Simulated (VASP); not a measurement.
# NaTl (P1) in VASP: density of states with LDA

Aim: the density of states of NaTl with LDA.

All numbers are computed with VASP 6.6.1; they aren't measurements. Logs are shortened: lines on timing, memory, paths and dates and some standing lists are left out, and cuts for length are marked.

## 1. Starting point

The typed cell holds 4 atoms: a = 5.110 Å, b = 5.111 Å, c = 5.107 Å, α = 59.93°, β = 59.47°, γ = 60.04°.

The cell was built by a generator and needn't be a form met in nature.

## 2. Density of states, LDA

Contents of POSCAR:

```
NaTl
1.0
    0.0130301300      3.6284996500      3.5985012000
    3.6159458600      0.0000751100      3.6114572100
    3.5984003900      3.6239092100      0.0176205700
Tl Na
2 2
Direct
    0.5206570000      0.5059750000      0.4944230000
    0.7644220000      0.7544850000      0.7405670000
    0.9866090000      0.9822800000      0.0053910000
    0.2514070000      0.2736690000      0.2485480000
```

Contents of INCAR.step1:

```
SYSTEM = NaTl
  PREC = Accurate
  ENCUT = 520
  EDIFF = 1E-6
  ISMEAR = -1
  SIGMA = 0.1112
  LREAL = .False.
  LASPH = .True.
  NELM = 80
  ALGO = Normal
  ISIF = 2
  LWAVE = .False.
  LCHARG = .True.
  GGA = CA
  NBANDS = 28
```

Contents of KPOINTS.step1:

```
Automatic mesh
0
Gamma
  4 4 4
  0 0 0.5
```

Contents of INCAR.step2:

```
SYSTEM = NaTl
  PREC = Accurate
  ENCUT = 520
  EDIFF = 1E-6
  ISMEAR = -5
  SIGMA = 0.1112
  LREAL = .False.
  LASPH = .True.
  NELM = 80
  ALGO = Normal
  ISIF = 2
  LWAVE = .False.
  LCHARG = .False.
  GGA = CA
  LORBIT = 11
  NEDOS = 2001
  ICHARG = 11
```

Contents of KPOINTS.step2:

```
regular mesh
0
Gamma
  6 6 6
  0 0 0
```

Potentials or basis: VASP PAW LDA potentials, release 64 (Tl_d, Na_pv).

The run is started by

```bash
> cat potpaw_LDA.64/Tl_d/POTCAR potpaw_LDA.64/Na_pv/POTCAR > POTCAR
> cp INCAR.step1 INCAR
> cp KPOINTS.step1 KPOINTS
> mpirun -np 1 vasp_std > vasp.out
> cp INCAR.step2 INCAR
> cp KPOINTS.step2 KPOINTS
> mpirun -np 1 vasp_std > vasp.out
```

OUTCAR:

```text
SYSTEM = NaTl
   PREC = Accurate
   ENCUT = 520
   EDIFF = 1E-6
   ISMEAR = -5
   LREAL = .False.
   LASPH = .True.
   NELM = 80
   ISIF = 2
   GGA = CA
   LORBIT = 11
   ICHARG = 11

 ion  position               nearest neighbor table
   1  0.521  0.506  0.494-   4 3.04   2 3.08   4 3.12   2 3.13   4 3.13   2 3.14   2 3.14   4 3.21
                             3 3.39
   2  0.764  0.754  0.741-   3 2.99   3 3.06   1 3.08   1 3.13   1 3.14   1 3.14   3 3.23   3 3.24

   3  0.987  0.982  0.005-   2 2.99   2 3.06   2 3.23   2 3.24   1 3.39
   4  0.251  0.274  0.249-   1 3.04   1 3.12   1 3.13   1 3.21

  LATTYP: Found a triclinic cell.
 ALAT       =     5.1103219449
 B/A-ratio  =     1.4191545531
 C/A-ratio  =     1.0000439820
 COS(alpha) =     0.0000286902
 COS(beta)  =     0.4994238284
 COS(gamma) =     0.7104845072

  Lattice vectors:

 A1 = (  -0.0130301300,  -3.6284996500,  -3.5985012000)
 A2 = (   0.0045153400,  -7.2523337500,  -0.0046645600)
 A3 = (  -3.6159458600,  -0.0000751100,  -3.6114572100)

Analysis of symmetry for initial positions (statically):
=====================================================================
 Subroutine PRICEL returns:
 Original cell was already a primitive cell.

 Routine SETGRP: Setting up the symmetry group for a
 triclinic supercell.

 Subroutine GETGRP returns: Found  1 space group operations
 (whereof  1 operations were pure point group operations)
 out of a pool of  2 trial point group operations.

The static configuration has the point symmetry C_1 .

Analysis of symmetry for dynamics (positions and initial velocities):
=====================================================================
 Subroutine PRICEL returns:
 Original cell was already a primitive cell.

 Routine SETGRP: Setting up the symmetry group for a
 triclinic supercell.

 Subroutine GETGRP returns: Found  1 space group operations
 (whereof  1 operations were pure point group operations)
 out of a pool of  2 trial point group operations.

The dynamic configuration has the point symmetry C_1 .

 Subroutine INISYM returns: Found  1 space group operations
 (whereof  1 operations are pure point group operations),
 and found     1 'primitive' translations

----------------------------------------------------------------------------------------

                                     Primitive cell

  volume of cell :      93.9056

  direct lattice vectors                    reciprocal lattice vectors
     0.013030130  3.628499650  3.598501200    -0.139369642  0.137710128  0.139539999
     3.615945860  0.000075110  3.611457210     0.138188815 -0.137889718  0.138538838
     3.598400390  3.623909210  0.017620570     0.139543319  0.138063395 -0.139719627

  length of vectors
     5.110321945  5.110546707  5.107006346     0.240539784  0.239379891  0.240946909

  position of ions in fractional coordinates (direct lattice)
     0.520657000  0.505975000  0.494423000
     0.764422000  0.754485000  0.740567000
     0.986609000  0.982280000  0.005391000
     0.251407000  0.273669000  0.248548000

  ion indices of the primitive-cell ions
   primitive index   ion index
                 1           1
                 2           2
                 3           3
                 4           4

----------------------------------------------------------------------------------------

 KPOINTS: regular mesh

Automatic generation of k-mesh.
 Grid dimensions read from file:
 generate k-points for:    6    6    6

 Generating k-lattice:

  Cartesian coordinates                     Fractional coordinates (reciprocal lattice)
    -0.023228274  0.022951688  0.023256667     0.166666667 -0.000000000 -0.000000000
     0.023031469 -0.022981620  0.023089806     0.000000000  0.166666667  0.000000000
     0.023257220  0.023010566 -0.023286605     0.000000000  0.000000000  0.166666667

  Length of vectors
     0.040089964  0.039896649  0.040157818

  Shift w.r.t. Gamma in fractional coordinates (k-lattice)
     0.000000000  0.000000000  0.000000000

 TETIRR: Found    648 inequivalent tetrahedra from     1296

 Subroutine IBZKPT returns following result:
 ===========================================

 Found    112 irreducible k-points:

 Following reciprocal coordinates:
            Coordinates               Weight
  0.000000  0.000000  0.000000      1.000000
  0.166667  0.000000 -0.000000      2.000000
  0.333333  0.000000 -0.000000      2.000000
  0.500000  0.000000 -0.000000      1.000000
  0.000000  0.166667  0.000000      2.000000
  0.166667  0.166667 -0.000000      2.000000
[... 16 lines left out ...]
  0.333333  0.000000  0.166667      2.000000
  0.500000  0.000000  0.166667      2.000000
 [... further k-points ...]
   k-points           NKPTS =    112   k-points in BZ     NKDIM =    112   number of bands    NBANDS=     24
   number of dos      NEDOS =   2001   number of ions     NIONS =      4
   total plane-waves  NPLWV =  64000
   dimension x,y,z NGX =    40 NGY =   40 NGZ =   40
   dimension x,y,z NGXF=    80 NGYF=   80 NGZF=   80
   ions per type =               2   2
   NGX,Y,Z   is equivalent  to a cutoff of  13.01, 13.01, 13.02 a.u.
   NGXF,Y,Z  is equivalent  to a cutoff of  26.03, 26.02, 26.04 a.u.
 SYSTEM =  NaTl
   PREC   = accura    normal or accurate (medium, high low for compatibility)
   ISTART =      0    job   : 0-new  1-cont  2-samecut
   ICHARG =     11    charge: 1-file 2-atom 10-const
   ISPIN  =      1    spin polarized calculation?
   LNONCOLLINEAR =      F non collinear calculations
   LSORBIT =      F    spin-orbit coupling
   LASPH  =      T    aspherical Exc in radial PAW
   ENCUT  =  520.0 eV  38.22 Ry    6.18 a.u.   9.50  9.50  9.50*2*pi/ulx,y,z
   NELM   =     80;   NELMIN=  2; NELMDL=  0     # of ELM steps
   EDIFF  = 0.1E-05   stopping-criterion for ELM
   LREAL  =      F    real-space projection
   EDIFFG = 0.1E-04   stopping-criterion for IOM
   NSW    =      0    number of steps for IOM
   IBRION =     -1    ionic relax: 0-MD 1-quasi-New 2-CG
   NFREE  =      0    steps in history (QN), initial steepest desc. (CG)
   ISIF   =      2    stress and relaxation
   ISYM   =      2    0-nonsym 1-usesym 2-fastsym
   POTIM  = 0.5000    time-step for ionic-motion
   TEBEG  =    0.0;   TEEND  =   0.0 temperature during run
   PSTRESS=    0.0 pullay stress
   NELECT =      40.0000    total number of electrons
   NUPDOWN=      -1.0000    fix difference up-down
   EMIN   =  10.00;   EMAX   =-10.00  energy-range for DOS
   EFERMI =   0.00;   METHOD = LEGACY
   ISMEAR =    -5;   SIGMA  =   0.11  broadening in eV -4-tet -1-fermi 0-gaus
   EFERMI_NEDOS =   21; number of points for ismear=-14 and -15
   IALGO  =     38    algorithm
   IMIX   =      4    mixing-type and parameters
     AMIX     =   0.40;   BMIX     =  1.00
     AMIX_MAG =   1.60;   BMIX_MAG =  1.00
  volume/ion in A,a.u.               =      23.48       158.43
  Fermi-wavevector in a.u.,A,eV,Ry     =   1.231774  2.327715 20.643668  1.517267
  Thomas-Fermi vector in A             =   2.366570
   LORBIT       =     11    0 simple, 1 ext, 2 COOP (PROOUT), +10 PAW based schemes
   GGA     = CA    functional components
   LHFCALC =     F    Hartree Fock is set to
   AEXX    =    0.0000 exact exchange contribution
   IVDW    =     0    specifies the selected vdW correction
   LEPSILON=     F    determine dielectric tensor
   LRPA    =     F    only Hartree local field effects (RPA)
 non-spin polarized calculation
 Fermi weights with tetrahedron method with Bloechl corrections
  energy-cutoff  :      520.00
  volume of cell :       93.91
 maximum number of plane-waves:      2577
 NGX is ok and might be reduce to    40

 number of electron      39.9999998 magnetization

 Free energy of the ion-electron system (eV)
  ---------------------------------------------------
  ext. energy  EPLUGINS =         0.00000000
  ---------------------------------------------------
  free energy    TOTEN  =        -9.37486189 eV

  energy without entropy =       -9.37486189  energy(sigma->0) =       -9.37486189

 E-fermi :   5.2651     XC(G=0):  -9.8632

 val. band max:        5.4770053314   @ k =   0.1667   0.3333   0.1667
 cond. band min:       4.9852875837   @ k =   0.3333   0.3333   0.3333
 fundamental gap:     -0.4917177477
 Fermi energy:         5.2651167484

 k-point     1 :       0.0000    0.0000    0.0000
  band No.  band energies     occupation
      1     -19.8369      2.00000
      2     -19.8104      2.00000
      3     -19.7795      2.00000
      4     -19.7598      2.00000
      5     -19.7530      2.00000
      6     -19.7390      2.00000
[... 16 lines left out ...]
     23       6.9737      0.00000
     24       7.0624      0.00000

 k-point     2 :       0.1667    0.0000   -0.0000
  band No.  band energies     occupation
      1     -19.8368      2.00000
      2     -19.8118      2.00000
      3     -19.7831      2.00000
      4     -19.7575      2.00000
      5     -19.7520      2.00000
      6     -19.7383      2.00000
[... 16 lines left out ...]
     23       7.6069      0.00000
     24       7.7791      0.00000

 k-point     3 :       0.3333    0.0000   -0.0000
  band No.  band energies     occupation
      1     -19.8368      2.00000
      2     -19.8141      2.00000
      3     -19.7898      2.00000
      4     -19.7539      2.00000
      5     -19.7501      2.00000
      6     -19.7367      2.00000
[... 16 lines left out ...]
     23       7.8418      0.00000
     24       8.7855      0.00000

 k-point     4 :       0.5000    0.0000   -0.0000
  band No.  band energies     occupation
      1     -19.8368      2.00000
      2     -19.8149      2.00000
      3     -19.7931      2.00000
      4     -19.7523      2.00000
      5     -19.7493      2.00000
      6     -19.7360      2.00000
[... 16 lines left out ...]
     23       7.7355      0.00000
     24       8.6392      0.00000

 k-point     5 :       0.0000    0.1667    0.0000
  band No.  band energies     occupation
      1     -19.8352      2.00000
      2     -19.8137      2.00000
      3     -19.7839      2.00000
      4     -19.7564      2.00000
      5     -19.7502      2.00000
      6     -19.7401      2.00000
[... 16 lines left out ...]
     23       7.6112      0.00000
     24       7.7765      0.00000

 k-point     6 :       0.1667    0.1667   -0.0000
  band No.  band energies     occupation
      1     -19.8388      2.00000
      2     -19.8099      2.00000
      3     -19.7847      2.00000
      4     -19.7567      2.00000
      5     -19.7528      2.00000
      6     -19.7369      2.00000
[... 16 lines left out ...]
     23       8.5869      0.00000
     24       8.6652      0.00000
[... 379 lines left out ...]
 k-point    21 :       0.0000    0.0000    0.1667
  band No.  band energies     occupation
      1     -19.8380      2.00000
      2     -19.8106      2.00000
      3     -19.7830      2.00000
      4     -19.7590      2.00000
      5     -19.7515      2.00000
      6     -19.7375      2.00000
[... 16 lines left out ...]
     23       7.6136      0.00000
     24       7.7724      0.00000

 k-point    22 :       0.1667   -0.0000    0.1667
  band No.  band energies     occupation
      1     -19.8352      2.00000
      2     -19.8148      2.00000
      3     -19.7819      2.00000
      4     -19.7605      2.00000
      5     -19.7489      2.00000
      6     -19.7385      2.00000
[... 16 lines left out ...]
     23       8.6079      0.00000
     24       8.6381      0.00000

 k-point    23 :       0.3333    0.0000    0.1667
  band No.  band energies     occupation
      1     -19.8332      2.00000
      2     -19.8192      2.00000
      3     -19.7856      2.00000
      4     -19.7603      2.00000
      5     -19.7455      2.00000
      6     -19.7375      2.00000
[... 16 lines left out ...]
     23       8.3241      0.00000
     24       9.0524      0.00000

 k-point    24 :       0.5000    0.0000    0.1667
  band No.  band energies     occupation
      1     -19.8371      2.00000
      2     -19.8150      2.00000
      3     -19.7913      2.00000
      4     -19.7597      2.00000
      5     -19.7447      2.00000
      6     -19.7349      2.00000
[... 16 lines left out ...]
     23       8.5925      0.00000
     24       9.3480      0.00000

 [... further k-points ...]

------------------------ aborting loop because EDIFF is reached ----------------------------------------

  FORCE on cell =-STRESS in cart. coord.  units (eV):
  Direction    XX          YY          ZZ          XY          YZ          ZX
  --------------------------------------------------------------------------------------
  -------------------------------------------------------------------------------------
  Total        0.8232593      0.8372478      0.8047217     -0.3489829      0.2324346      0.0161351
  in kB       14.0460978     14.2847636     13.7298167     -5.9541958      3.9656992      0.2752909
  external PRESSURE =      14.0202260 kB  Pullay stress =       0.0000000 kB

 VOLUME and BASIS-vectors are now :
 -----------------------------------------------------------------------------
  energy-cutoff  :      520.00
  volume of cell :       93.91
      direct lattice vectors                 reciprocal lattice vectors
     0.013030130  3.628499650  3.598501200    -0.139369642  0.137710128  0.139539999
     3.615945860  0.000075110  3.611457210     0.138188815 -0.137889718  0.138538838
     3.598400390  3.623909210  0.017620570     0.139543319  0.138063395 -0.139719627

 POSITION                                       TOTAL-FORCE (eV/Angst)
 -----------------------------------------------------------------------------------
      3.61549      3.68099      3.70960         0.039064     -0.123164     -0.085136
      5.40299      5.45751      5.48861         0.003165     -0.011899     -0.158661
      3.58413      3.59952      7.09787         0.125087      0.055415      0.340729
      1.88722      1.81297      1.89741        -0.167316      0.079647     -0.096933
 -----------------------------------------------------------------------------------
    total drift:                                0.000692     -0.001065     -0.001286

  FREE ENERGIE OF THE ION-ELECTRON SYSTEM (eV)
  ---------------------------------------------------
  free  energy   TOTEN  =        -9.3748618896 eV

  energy  without entropy=       -9.3748618896  energy(sigma->0) =       -9.37486189

 total charge

# of ion       s       p       d       tot
------------------------------------------
    1        1.108   0.611   9.605  11.324
    2        1.109   0.610   9.605  11.324
    3        0.089   5.989   0.000   6.078
    4        0.088   5.988   0.000   6.076
--------------------------------------------------
tot          2.394  13.198  19.210  34.802
```

Run time: 2.1 min. Hardware: 1 thread of AMD EPYC 9R45 (Zen 5), shared host; peak memory 0.3 GiB.

What came out:

```
Valence electrons inside the program's atomic spheres : Tl 11.32; Na 6.08
```

Levels at points of the mesh, in eV from the Fermi level:
```tsv
k point	band 17	band 18	band 19	band 20	band 21	band 22	band 23	band 24
(0.00, 0.00, 0.00)	-9.57	-2.46	0.66	0.87	0.92	1.68	1.71	1.80
(0.50, 0.00, 0.00)	-8.07	-5.85	-1.23	-0.60	-0.45	2.27	2.47	3.37
(0.00, 0.50, 0.00)	-8.08	-5.89	-1.16	-0.61	-0.40	2.31	2.47	3.42
(0.50, 0.50, 0.00)	-6.94	-6.82	-1.92	-1.88	-0.20	-0.08	6.51	6.56
(0.00, 0.00, 0.50)	-8.05	-5.90	-1.23	-0.60	-0.45	2.27	2.51	3.37
(0.50, 0.00, 0.50)	-6.95	-6.86	-1.90	-1.82	-0.21	0.00	6.46	6.63
(0.00, 0.50, 0.50)	-6.91	-6.85	-1.90	-1.88	-0.19	-0.09	6.52	6.54
(0.50, 0.50, 0.50)	-8.00	-6.08	-1.07	-0.54	-0.48	2.43	2.50	3.46
```

States per cell in windows of 1 eV (zero at the Fermi level; states under -8 eV left out):
```tsv
from (eV)	total	Tl2_p	Tl1_p	Tl2_s	Tl1_s	Na4_s	Na3_s
-8.0	0.98	0.01	0.01	0.25	0.25	0.00	0.00
-7.0	0.58	0.01	0.01	0.15	0.15	0.00	0.00
-6.0	0.96	0.03	0.03	0.24	0.24	0.00	0.00
-5.0	0.34	0.01	0.01	0.09	0.09	0.00	0.00
-4.0	0.14	0.00	0.00	0.04	0.04	0.00	0.00
-3.0	1.42	0.16	0.16	0.03	0.03	0.04	0.04
-2.0	1.67	0.22	0.22	0.03	0.03	0.02	0.02
-1.0	0.96	0.15	0.15	0.01	0.01	0.01	0.01
0.0	1.76	0.17	0.17	0.09	0.09	0.04	0.04
1.0	1.28	0.12	0.12	0.06	0.06	0.03	0.03
2.0	1.71	0.16	0.16	0.03	0.04	0.04	0.04
3.0	1.67	0.16	0.16	0.03	0.03	0.05	0.05
4.0	1.37	0.16	0.16	0.02	0.02	0.03	0.03
5.0	0.18	0.03	0.03	0.00	0.00	0.00	0.00
6.0	0.01	0.00	0.00	0.00	0.00	0.00	0.00
7.0	0.00	0.00	0.00	0.00	0.00	0.00	0.00
```

Caveat: the k mesh is coarse (spacing up to 0.38 Å⁻¹), so the values aren't converged; tetrahedron occupations give inexact forces and stress in metals. Spin-orbit coupling is left out, which matters for the levels of Tl.
